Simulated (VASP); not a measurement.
# ZnSn with AM05: from relaxation to properties

What structure does ZnSn take at this level, and what are its properties? The steps: relaxing cell and atoms (AM05), second relaxation, density, ELF and potential (AM05), bands along the symmetry lines (AM05), total and projected DOS (AM05), field gradients at the nuclei (AM05), volume scan with AM05, fit for AM05, band structure (AM05 + SOC) and core-level energies (AM05). The cell is invented: it takes the structure of a Materials Project entry for MgZn (space group 187 there), with some of its atoms replaced by other elements, volume scaled by an estimate. It may not be a known or stable phase.

Program: VASP 6.6.1. Level of theory: AM05; plane waves and PAW (Sn_d, Zn), in the first sound run; inputs show where later runs differ. Results are calculated unless marked as measured.

Report form: the programs' logs are mostly left out.

### 1. The starting structure

Before any relaxation, the start is as follows. The structure is hexagonal, space group P-6m2 (No. 187). The conventional cell has a = 3.114 Å, b = 3.114 Å, c = 4.619 Å, α = 90.00°, β = 90.00°, γ = 120.00°. Nearest to Sn lie 6 Zn at 2.93 Å and 6 Sn at 3.11 Å. Nearest to Zn lie 6 Sn at 2.93 Å and 6 Zn at 3.11 Å. It derives from MgZn. it takes the structure of a Materials Project entry for MgZn (space group 187 there), with some of its atoms replaced by other elements, volume scaled by an estimate. Farther neighbours are not listed.

As a file:

```cif
data_structure
_symmetry_space_group_name_H-M 'P-6m2'
_symmetry_Int_Tables_number 187
_cell_length_a 3.1136
_cell_length_b 3.1136
_cell_length_c 4.6192
_cell_angle_alpha 90.000
_cell_angle_beta 90.000
_cell_angle_gamma 120.000
_cell_volume 38.78
loop_
_atom_site_label
_atom_site_type_symbol
_atom_site_symmetry_multiplicity
_atom_site_Wyckoff_symbol
_atom_site_fract_x
_atom_site_fract_y
_atom_site_fract_z
_atom_site_occupancy
Sn1 Sn 1 b 0.00000 0.00000 0.50000 1
Zn1 Zn 1 e 0.66667 0.33333 0.00000 1
```

### 2. Relaxing cell and atoms (AM05)

The start need not lie at this functional's minimum. ISIF = 3 frees volume, shape and positions, and EDIFFG sets the threshold on forces and stress at which the search stops. AM05 is built from the electron gas and the surface model, and does well on lattice constants.

INCAR reads:

```
SYSTEM = ZnSn
PREC = Accurate
ENCUT = 400
EDIFF = 1E-06
NELM = 100
ISMEAR = 0
SIGMA = 0.05
LREAL = .FALSE.
ALGO = Normal
GGA = AM
LORBIT = 11
LWAVE = .FALSE.
LCHARG = .FALSE.
IBRION = 2
NSW = 60
ISIF = 3
EDIFFG = -0.01
```

POSCAR reads:

```
ZnSn
1.0
    3.1135810000      0.0000000000      0.0000000000
   -1.5567900000      2.6964400000      0.0000000000
    0.0000000000      0.0000000000      4.6191530000
Sn Zn
1 1
Direct
    0.0000000000      0.0000000000      0.5000000000
    0.6666666700      0.3333333300      0.0000000000
```

KPOINTS reads:

```
Automatic mesh
0
Gamma
7 7 4
0 0 0
```

The projector-augmented-wave data sets are Sn_d and Zn (PBE family, release 64).

On the command line:

```
> mpirun -np 1 vasp_std
```

Run time: 51 s. Hardware: 1 MPI rank of AMD EPYC 7R43, shared host; peak memory 0.1 GiB.

The k-mesh is coarse for a metal. The PAW data sets were made with PBE, which is usual practice but a small mismatch for other functionals. After so large a change of volume the plane waves of the start cell no longer fit, so the final stress carries a basis-set error. The run keeps the 12 symmetry operations of its start, so it cannot find a distortion of lower symmetry.

Step by step:

```
step  energy less that of the first step (eV)  largest force (eV/Å)  pressure (GPa)  volume (Å³)
   1                                   0.0000                0.0000            5.97        38.78
   2                                  -0.0485                0.0000           -1.54        42.98
   3                                  -0.0537                0.0000            0.04        41.88
   4                                  -0.0537                0.0000           -0.06        41.94
   5                                  -0.0538                0.0000            0.00        41.90
```

```
conventional cell, symmetrised  before  after  change
                         a (Å)   3.114  3.194  +2.6 %
                         b (Å)   3.114  3.194  +2.6 %
                         c (Å)   4.619  4.743  +2.7 %
              volume (Å³/atom)   19.39  20.95  +8.0 %
```

Final coordinates:

```
Sn Zn
1.0
     3.19376    0.00000    0.00000
    -1.59688    2.76588    0.00000
     0.00000    0.00000    4.74349
Sn Zn
1 1
Direct
  0.00000 0.00000 0.50000
  0.66667 0.33333 0.00000
```

This step gave:

- electrons: 26
- bands: 17
- irreducible k-points: 24
- symmetry operations: 12
- free energy (TOTEN): -5.024 eV
- energy at zero smearing: -5.023 eV
- Fermi energy: 6.307 eV
- pressure: 0.001648 GPa
- metallic: yes
- SCF cycles over all ionic steps: 41

It ends with forces that vanish by symmetry and a pressure of 0.00 GPa.

### 3. Second relaxation

The basis stayed that of the start cell while the cell moved. A rerun from the cell reached resets it; the error of the finite cutoff stays.

INCAR is that of step 2.

POSCAR reads:

```
ZnSn
1.0
    3.1937649061      0.0000000149      0.0000000000
   -1.5968819273      2.7658812735      0.0000000000
    0.0000000000      0.0000000000      4.7434896894
Sn Zn
1 1
Direct
    0.0000000000      0.0000000000      0.5000000000
    0.6666666700      0.3333333300      0.0000000000
```

KPOINTS is that of step 2.

On the command line:

```
> mpirun -np 1 vasp_std
```

Elapsed: 21 s, on 1 MPI rank; peak memory 0.12 GiB.

Little changed from the start: no atom moved by 0.005 Å and no cell edge by 0.1 %.

This step gave:

| Property | Result |
| --- | --- |
| free energy (TOTEN) | -5.031 eV |
| energy at zero smearing | -5.030 eV |
| Fermi energy | 6.280 eV |
| pressure | -0.01985 GPa |
| SCF cycles over all ionic steps | 17 |

It ends with forces that vanish by symmetry and a pressure of -0.02 GPa.

### 4. Density, ELF and potential (AM05)

The relaxed cell gets a fresh self-consistent run, on a basis set for its own volume, to fix the density and to check the remaining stress.

Edit INCAR of step 3 so:

```diff
@@ -12,6 +12,5 @@
 LWAVE = .FALSE.
-LCHARG = .FALSE.
-IBRION = 2
-NSW = 60
-ISIF = 3
-EDIFFG = -0.01
+LCHARG = .TRUE.
+ISIF = 2
+LELF = .TRUE.
+LVHAR = .TRUE.
```

POSCAR reads:

```
ZnSn
1.0
    3.1962830071      0.0000000154      0.0000000000
   -1.5981409770      2.7680620121      0.0000000000
    0.0000000000      0.0000000000      4.7471165573
Sn Zn
1 1
Direct
    0.0000000000      0.0000000000      0.5000000000
    0.6666666700      0.3333333300      0.0000000000
```

KPOINTS is that of step 3.

On the command line:

```
> mpirun -np 1 vasp_std
```

Elapsed: 17 s, on 1 MPI rank; peak memory 0.11 GiB.

This step gave:

| Property | Result |
| --- | --- |
| SCF cycles | 11 |
| pressure | -0.04103 GPa |

Valence electrons inside each PAW sphere by angular momentum. Sphere charges, by row:

```
atom  s (e)  p (e)  d (e)  tot (e)
 Sn1  1.259  0.972  10.01    12.24
 Zn2  0.646  0.291  9.732    10.67
```

Valence density in the ac plane at fractional y = 0.000, with atoms of Sn within 0.2 Å of it. It is the smooth field of the valence electrons, not physical close to the nuclei.

Ten steps, logarithmic in the rise over the least value, from '_' (0 e/Å³) to '@' (12 e/Å³):
```
__________....::::::....________
__________......::......________
____________..........__________
________________________________
......______________________....
::........______________........
----::::....__________....::::--
++++==--::....______....::--==++
####**==--::..______..::--==**##
%%%%##**==::....__....::==**##%%
@@@@%%##==::..........::==##%%@@
@@@@%%##++--::......::--++##%%@@
@@@@%%##==::..........::==##%%@@
%%%%##**==::....__....::==**##%%
####**==--::..______..::--==**##
++++==--::....______....::--==++
----::::....__________....::::--
::........______________........
......______________________....
________________________________
____________..........__________
__________......::......________
__________....::::::....________
__________..::::::::....________
```
Columns run along a (3.2 Å), rows up along c (4.7 Å). Atoms in or near the plane, at fractional coordinates: Sn at (0.00, 0.50).

Electrostatic potential energy in the ac plane at fractional y = 0.000, with atoms of Sn within 0.2 Å of it. With pseudopotentials it is smooth inside the atoms' cores, unlike the true potential.

Ten even steps from '_' (-94 eV) to '@' (3 eV):
```
@@@@@@@@@@@@@@@@%%@@@@@@@@@@@@@@
@@@@@@@@@@@@@@@@@@@@@@@@@@@@@@@@
@@@@@@@@@@@@@@@@@@@@@@@@@@@@@@@@
@@@@@@@@@@@@@@@@@@@@@@@@@@@@@@@@
@@@@@@@@@@@@@@@@@@@@@@@@@@@@@@@@
@@@@@@@@@@@@@@@@@@@@@@@@@@@@@@@@
##%%%%@@@@@@@@@@@@@@@@@@@@@@%%%%
++++**##@@@@@@@@@@@@@@@@@@##**++
::::==++##@@@@@@@@@@@@@@##++==::
____..==**%%@@@@@@@@@@%%**==..__
______::++%%@@@@@@@@@@%%++::____
______::++##@@@@@@@@@@##++::____
______::++%%@@@@@@@@@@%%++::____
____..==**%%@@@@@@@@@@%%**==..__
::::==++##@@@@@@@@@@@@@@##++==::
++++**##@@@@@@@@@@@@@@@@@@##**++
##%%%%@@@@@@@@@@@@@@@@@@@@@@%%%%
@@@@@@@@@@@@@@@@@@@@@@@@@@@@@@@@
@@@@@@@@@@@@@@@@@@@@@@@@@@@@@@@@
@@@@@@@@@@@@@@@@@@@@@@@@@@@@@@@@
@@@@@@@@@@@@@@@@@@@@@@@@@@@@@@@@
@@@@@@@@@@@@@@@@@@@@@@@@@@@@@@@@
@@@@@@@@@@@@@@@@%%@@@@@@@@@@@@@@
@@@@@@@@@@@@@@%%%%%%@@@@@@@@@@@@
```
Columns run along a (3.2 Å; values clipped at the 3rd and 97th percentile), rows up along c (4.7 Å). Atoms in or near the plane, at fractional coordinates: Sn at (0.00, 0.50).

ELF in the ac plane at fractional y = 0.000, with atoms of Sn within 0.2 Å of it. It is the smooth field of the valence electrons, not physical close to the nuclei.

Values, 20 rows by 16 columns, each cell a mean:
```
0.24 0.24 0.25 0.25 0.22 0.20 0.22 0.23 0.23 0.23 0.22 0.20 0.22 0.25 0.25 0.24
0.27 0.27 0.27 0.27 0.24 0.21 0.21 0.22 0.22 0.22 0.21 0.21 0.24 0.27 0.27 0.27
0.32 0.32 0.30 0.29 0.27 0.24 0.22 0.21 0.21 0.21 0.22 0.24 0.27 0.29 0.30 0.32
0.37 0.37 0.36 0.34 0.31 0.28 0.26 0.24 0.24 0.24 0.26 0.28 0.31 0.34 0.36 0.37
0.37 0.37 0.36 0.35 0.35 0.32 0.29 0.26 0.26 0.26 0.29 0.32 0.35 0.35 0.36 0.37
0.44 0.44 0.42 0.38 0.35 0.34 0.32 0.28 0.26 0.28 0.32 0.34 0.35 0.38 0.42 0.44
0.35 0.37 0.42 0.44 0.39 0.34 0.33 0.30 0.28 0.30 0.33 0.34 0.39 0.44 0.42 0.37
0.16 0.19 0.28 0.39 0.44 0.37 0.33 0.32 0.30 0.32 0.33 0.37 0.44 0.39 0.28 0.19
0.15 0.11 0.14 0.29 0.43 0.41 0.33 0.33 0.32 0.33 0.33 0.41 0.43 0.29 0.14 0.11
0.48 0.18 0.09 0.24 0.41 0.43 0.34 0.33 0.33 0.33 0.34 0.43 0.41 0.24 0.09 0.18
0.16 0.11 0.13 0.28 0.43 0.41 0.33 0.33 0.33 0.33 0.33 0.41 0.43 0.28 0.13 0.11
0.14 0.16 0.25 0.38 0.44 0.38 0.33 0.33 0.31 0.33 0.33 0.38 0.44 0.38 0.25 0.16
0.32 0.35 0.40 0.44 0.40 0.34 0.33 0.31 0.28 0.31 0.33 0.34 0.40 0.44 0.40 0.35
0.43 0.43 0.42 0.39 0.35 0.34 0.32 0.28 0.26 0.28 0.32 0.34 0.35 0.39 0.42 0.43
0.38 0.38 0.37 0.36 0.35 0.33 0.29 0.27 0.26 0.27 0.29 0.33 0.35 0.36 0.37 0.38
0.37 0.37 0.36 0.35 0.32 0.29 0.27 0.25 0.24 0.25 0.27 0.29 0.32 0.35 0.36 0.37
0.33 0.33 0.31 0.30 0.28 0.25 0.23 0.22 0.21 0.22 0.23 0.25 0.28 0.30 0.31 0.33
0.28 0.27 0.27 0.27 0.25 0.22 0.21 0.21 0.22 0.21 0.21 0.22 0.24 0.27 0.27 0.27
0.25 0.24 0.25 0.25 0.22 0.20 0.22 0.23 0.23 0.23 0.21 0.20 0.22 0.25 0.25 0.24
0.23 0.23 0.24 0.24 0.21 0.20 0.22 0.23 0.23 0.23 0.22 0.20 0.21 0.24 0.24 0.23
```
Columns run along a (3.2 Å), rows up along c (4.7 Å). Atoms in or near the plane, at fractional coordinates: Sn at (0.00, 0.50).

In this run the pressure is -0.04 GPa, small enough to go on.

### 5. Bands along the symmetry lines (AM05)

The mesh alone shows little of the dispersion and can miss band extrema, so KPOINTS_OPT adds a path through the symmetry points after the self-consistent cycle.

Edit INCAR of step 4 so:

```diff
@@ -12,5 +12,2 @@
 LWAVE = .FALSE.
-LCHARG = .TRUE.
-ISIF = 2
-LELF = .TRUE.
-LVHAR = .TRUE.
+LCHARG = .FALSE.
```

POSCAR is that of step 4.

KPOINTS is that of step 4.

KPOINTS_OPT reads:

```
Line mode
16
Line-mode
Reciprocal
  0.00000000   0.00000000   0.00000000 GAMMA
  0.50000000   0.00000000   0.00000000 M

  0.50000000   0.00000000   0.00000000 M
  0.33333333   0.33333333   0.00000000 K

  0.33333333   0.33333333   0.00000000 K
  0.00000000   0.00000000   0.00000000 GAMMA

  0.00000000   0.00000000   0.00000000 GAMMA
  0.00000000   0.00000000   0.50000000 A

  0.00000000   0.00000000   0.50000000 A
  0.50000000   0.00000000   0.50000000 L

  0.50000000   0.00000000   0.50000000 L
  0.33333333   0.33333333   0.50000000 H

  0.33333333   0.33333333   0.50000000 H
  0.00000000   0.00000000   0.50000000 A

  0.50000000   0.00000000   0.50000000 L
  0.50000000   0.00000000   0.00000000 M

  0.33333333   0.33333333   0.00000000 K
  0.33333333   0.33333333   0.50000000 H
```

On the command line:

```
> mpirun -np 1 vasp_std
```

The job ended after 78 s (1 MPI rank; peak memory 0.12 GiB).

Spin-orbit coupling is off here; with elements this heavy it splits and shifts levels by tenths of an eV or more.

Electronic bands along the path, in eV, zero at the Fermi level; # counts the bands kept:

```
          point     #5     #6     #7     #8     #9    #10
              Γ  -7.02  -7.02  -3.65  -2.85   7.63   7.63
0.47 of the way  -7.04  -7.01  -2.31  -1.98   1.34   4.94
              M  -6.85  -6.28  -4.97   0.90   1.68   1.82
0.47 of the way  -6.97  -5.95  -4.63   0.19   1.30   2.16
              K  -7.09  -5.21  -3.64  -2.93   2.33   3.24
0.47 of the way  -7.07  -6.89  -1.40  -1.34   0.33   1.46
              Γ  -7.02  -7.02  -3.65  -2.85   7.63   7.63
0.47 of the way  -7.02  -7.02  -6.06   0.41   7.87   7.87
              A  -7.13  -7.02  -7.02   5.15   5.70   8.25
0.47 of the way  -7.01  -7.00  -6.47   2.12   4.33   5.92
              L  -6.85  -5.43  -4.22  -2.91  -1.74   4.30
0.47 of the way  -6.93  -5.10  -3.85  -2.51  -1.42   1.27
              H  -7.07  -4.30  -2.89  -1.91  -1.32  -0.92
0.47 of the way  -7.01  -6.89  -5.61   0.98   2.43   3.41
              A  -7.13  -7.02  -7.02   5.15   5.70   8.25
      jump to L  -6.85  -5.43  -4.22  -2.91  -1.74   4.30
0.47 of the way  -6.85  -5.82  -4.69  -1.72  -0.54   3.73
              M  -6.85  -6.28  -4.97   0.90   1.68   1.82
      jump to K  -7.09  -5.21  -3.64  -2.93   2.33   3.24
0.47 of the way  -7.08  -4.87  -3.40  -2.57   0.15   0.64
              H  -7.07  -4.30  -2.89  -1.91  -1.32  -0.92
```

Of the projections kept (Sn, Zn), the largest for each band there; the rest of the weight can lie on other orbitals:

```
point       #5       #6       #7       #8       #9      #10
    Γ  Zn 1.00  Zn 1.00  Sn 0.70  Zn 0.65  Sn 0.85  Sn 0.85
    M  Zn 1.00  Sn 0.67  Sn 0.50  Sn 0.72  Zn 0.69  Zn 0.56
    K  Zn 1.00  Sn 0.80  Zn 0.51  Sn 0.80  Sn 0.87  Zn 0.66
    Γ  Zn 1.00  Zn 1.00  Sn 0.70  Zn 0.65  Sn 0.85  Sn 0.85
    A  Zn 1.00  Zn 1.00  Zn 1.00  Sn 0.62  Zn 0.57  Sn 0.98
    L  Zn 1.00  Sn 0.76  Sn 0.79  Zn 0.62  Zn 0.87  Sn 0.95
```

There is no gap at this level.

### 6. Total and projected DOS (AM05)

A density of states needs more k-points than a total energy; ISMEAR = -5 takes tetrahedra, and LORBIT projects the states on the PAW spheres. The mesh is finer than in the run before.

Edit INCAR of step 5 so:

```diff
@@ -5,3 +5,3 @@
 NELM = 100
-ISMEAR = 0
+ISMEAR = -5
 SIGMA = 0.05
@@ -13 +13,2 @@
 LCHARG = .FALSE.
+NEDOS = 2001
```

POSCAR is that of step 5.

KPOINTS reads:

```
Automatic mesh
0
Gamma
10 10 6
0 0 0
```

On the command line:

```
> mpirun -np 1 vasp_std
```

Wall time 41 s (1 MPI rank); peak memory 0.13 GiB.

With tetrahedra the forces and stress of a metal are not exact derivatives of the energy.

This step gave:

| Item | Value |
| --- | --- |
| SCF cycles | 13 |
| irreducible k-points | 56 |
| free energy (TOTEN) | -4.959 eV |
| Fermi energy | 6.383 eV |
| pressure | 0.8538 GPa |
| DOS at the Fermi level | 0.9437 states/eV/cell |

The density of states has structure finer than the step of the table below, so its rows give means over 0.5 eV, whole bins alone (the curve runs from -12.0 to 3.30 eV). Peaks (eV: height): total -7.39: 33.7, -7.32: 30.5, -7.19: 31.4; Zn d -7.39: 31.5, -7.32: 28.7, -7.19: 30.1.

States under -12.0 eV and over 3.3 eV are left out. Density of states against energy, zero at the Fermi level; means over each step; values in states/eV/cell:

```
energy (eV)    total     Zn d
      -11.5  0.00510   3.2e-5
      -11.0    0.175  0.00136
      -10.5    0.345  0.00418
      -10.0    0.376  0.00957
       -9.5    0.389   0.0217
       -9.0    0.423   0.0485
       -8.5    0.540    0.140
       -8.0     1.17    0.630
       -7.5     11.3     10.4
       -7.0     8.65     8.10
       -6.5    0.990    0.455
       -6.0    0.751    0.200
       -5.5    0.516   0.0837
       -5.0    0.370   0.0343
       -4.5    0.495   0.0308
       -4.0    0.856   0.0476
       -3.5    0.847   0.0424
       -3.0    0.687   0.0303
       -2.5    0.542   0.0217
       -2.0    0.803   0.0298
       -1.5    0.755   0.0253
       -1.0    0.823   0.0259
       -0.5    0.759   0.0231
        0.0    0.936   0.0277
        0.5    0.940   0.0272
        1.0    0.998   0.0284
        1.5    0.947   0.0270
        2.0    0.972   0.0265
        2.5    0.813   0.0221
        3.0    0.945   0.0261
```

The finer mesh and the other smearing move the Fermi level by +0.10 eV from the 7×7×4 run, one measure of the sampling error in the zero of the bands above.

### 7. Field gradients at the nuclei (AM05)

Field gradients probe how far the charge around each nucleus departs from cubic symmetry; LASPH keeps the non-spherical terms inside the spheres.

INCAR reads:

```
SYSTEM = ZnSn
PREC = Accurate
ENCUT = 400
EDIFF = 1E-07
NELM = 100
ISMEAR = 0
SIGMA = 0.05
LREAL = .FALSE.
ALGO = Normal
GGA = AM
LORBIT = 11
LWAVE = .FALSE.
LCHARG = .FALSE.
LEFG = .TRUE.
LASPH = .TRUE.
```

POSCAR is that of step 6.

KPOINTS reads:

```
Automatic mesh
0
Gamma
7 7 4
0 0 0
```

On the command line:

```
> mpirun -np 1 vasp_std
```

The job ended after 24 s (1 MPI rank; peak memory 0.12 GiB).

Numbers from this step:

```
irreducible k-points : 24
free energy (TOTEN)  : -5.031 eV
Fermi energy         : 6.280 eV
pressure             : -0.01451 GPa
```

Electric field gradients, by row:

```
atom  Vxx (V/Å²)  Vyy (V/Å²)  Vzz (V/Å²)  asymmetry
 Sn1       18.33       18.33      -36.66          0
 Zn2       7.276       7.264      -14.54      0.001
```

The largest gradient, -36.66 V/Å², sits on Sn1; the stable nuclei of Sn have no quadrupole moment in their ground state, so NMR and NQR don't see it.

### 8. Volume scan with AM05

An equation of state needs energies on both sides of the minimum, all on one mesh and cutoff.

INCAR reads:

```
SYSTEM = ZnSn
PREC = Accurate
ENCUT = 400
EDIFF = 1E-06
NELM = 100
ISMEAR = 0
SIGMA = 0.05
LREAL = .FALSE.
ALGO = Normal
GGA = AM
LORBIT = 11
LWAVE = .FALSE.
LCHARG = .FALSE.
ISIF = 2
```

POSCAR reads:

```
ZnSn
1.0
    3.1310344333      0.0000000151      0.0000000000
   -1.5655167008      2.7115550951      0.0000000000
    0.0000000000      0.0000000000      4.6502094360
Sn Zn
1 1
Direct
    0.0000000000      0.0000000000      0.5000000000
    0.6666666700      0.3333333300      0.0000000000
```

KPOINTS is that of step 7.

On the command line:

```
> mpirun -np 1 vasp_std
```

Run time: 15 s. Hardware: 1 MPI rank; peak memory 0.1 GiB.

The scan keeps the cell's shape and the fractional positions fixed.

This step gave:

| Property | Result |
| --- | --- |
| SCF cycles | 11 |
| free energy (TOTEN) | -4.994 eV |
| energy at zero smearing | -4.993 eV |
| Fermi energy | 6.998 eV |
| pressure | 4.359 GPa |

The pressure here is 4.36 GPa.

### 9. Volume scan with AM05 (run 2)

INCAR is that of step 8.

POSCAR reads:

```
ZnSn
1.0
    3.1530846980      0.0000000152      0.0000000000
   -1.5765418296      2.7306511827      0.0000000000
    0.0000000000      0.0000000000      4.6829584687
Sn Zn
1 1
Direct
    0.0000000000      0.0000000000      0.5000000000
    0.6666666700      0.3333333300      0.0000000000
```

KPOINTS is that of step 8.

On the command line:

```
> mpirun -np 1 vasp_std
```

It took 19 s on 1 MPI rank; peak memory 0.11 GiB.

Numbers from this step:

```
free energy (TOTEN)     : -5.014 eV
energy at zero smearing : -5.013 eV
Fermi energy            : 6.748 eV
pressure                : 2.715 GPa
```

The pressure falls from 4.36 to 2.71 GPa.

The run ends at a pressure of 2.71 GPa.

### 10. Volume scan with AM05 (run 3)

INCAR is that of step 9.

POSCAR reads:

```
ZnSn
1.0
    3.1748307969      0.0000000153      0.0000000000
   -1.5874148754      2.7494838549      0.0000000000
    0.0000000000      0.0000000000      4.7152557546
Sn Zn
1 1
Direct
    0.0000000000      0.0000000000      0.5000000000
    0.6666666700      0.3333333300      0.0000000000
```

KPOINTS is that of step 9.

On the command line:

```
> mpirun -np 1 vasp_std
```

The job ended after 19 s (1 MPI rank; peak memory 0.11 GiB).

The pressure falls from 2.71 to 1.26 GPa.

The run ends at a pressure of 1.26 GPa.

### 11. Volume scan with AM05 (run 4)

INCAR is that of step 10.

POSCAR reads:

```
ZnSn
1.0
    3.1962830071      0.0000000154      0.0000000000
   -1.5981409770      2.7680620121      0.0000000000
    0.0000000000      0.0000000000      4.7471165573
Sn Zn
1 1
Direct
    0.0000000000      0.0000000000      0.5000000000
    0.6666666700      0.3333333300      0.0000000000
```

KPOINTS is that of step 10.

On the command line:

```
> mpirun -np 1 vasp_std
```

The job ended after 19 s (1 MPI rank; peak memory 0.11 GiB).

The pressure falls from 1.26 to -0.04 GPa.

The run ends at a pressure of -0.04 GPa.

(Continued in part 2 of 2.)

[Lines on the potential files, build, host, timing and source positions are cut from VASP's logs without a mark.]

[Logs are printed without paths, hosts, clocks, repeated set-up lines and the standing remarks that a program may print on its own settings, such as how far it seeks lower states.]

[Hosts, paths, dates, database ids (printed as entryN), source tags and the programs' standing remarks are cut or masked in the printed files.]

[A measured line is paired with the nearest computed mode of its activity, which favours agreement.]

[In band tables of VASP the shares of atoms and orbitals are scaled to a sum of 1 inside the atoms' spheres.]
